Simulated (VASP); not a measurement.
Calculation: PBE GGA, VASP's PBE PAW potentials (set 64) (plane waves; VASP).

VASP input:

POSCAR:
```
PbSe
1.0
  0.0000000000   3.1385588131   3.1385588131
  3.1385588131   0.0000000000   3.1385588131
  3.1385588131   3.1385588131   0.0000000000
Pb Se
1 1
Cart
  0.0000000000   0.0000000000   0.0000000000
  3.1385588131   3.1385588131   3.1385588131
```

### INCAR
```
SYSTEM = PbSe
PREC = Accurate
ENCUT = 520
EDIFF = 1E-6
NELM = 100
ALGO = Normal
LREAL = .FALSE.
LASPH = .TRUE.
ISMEAR = 0
SIGMA = 0.05
GGA = PE
LMAXMIX = 4
LWAVE = .TRUE.
LCHARG = .FALSE.
```

File KPOINTS:
```
Automatic mesh
0
Gamma
6 6 6
0 0 0
```

POTCAR, in this order: Pb_d Se (PBE.64 set). Program: vasp_std.

Unless said otherwise, spin-orbit coupling is left out, though it shifts the bands of the heavy elements here.

Q: Predict the energy per atom (σ→0), pressure, band gap (on the k-mesh).

A: 
| Property | Result |
|---|---|
| energy per atom (σ→0) | -4.097 eV/atom |
| band gap (on the k-mesh) | 0.52 eV |
| pressure | -1.30 GPa |

**OSZICAR**
```
...
DAV:   6    -0.819404743668E+01    0.34268E+00   -0.96293E-01   628   0.712E+00    0.143E+00
DAV:   7    -0.819060562062E+01    0.34418E-02   -0.13603E-01   484   0.199E+00    0.832E-01
DAV:   8    -0.819447285588E+01   -0.38672E-02   -0.15668E-02   490   0.155E+00    0.196E-01
DAV:   9    -0.819389200176E+01    0.58085E-03   -0.28387E-03   652   0.554E-01    0.736E-02
DAV:  10    -0.819400199623E+01   -0.10999E-03   -0.27526E-04   496   0.133E-01    0.216E-02
DAV:  11    -0.819400932423E+01   -0.73280E-05   -0.60146E-05   512   0.882E-02    0.420E-03
DAV:  12    -0.819400975689E+01   -0.43266E-06   -0.35278E-06   562   0.156E-02
   1 F= -.81940098E+01 E0= -.81940098E+01  d E =-.194707E-12
```

The compound is PbSe in the rock salt structure. The cell's volume is 8 % above that of the starting guess. It isn't at equilibrium at this level: the negative pressure means that the cell would still contract.
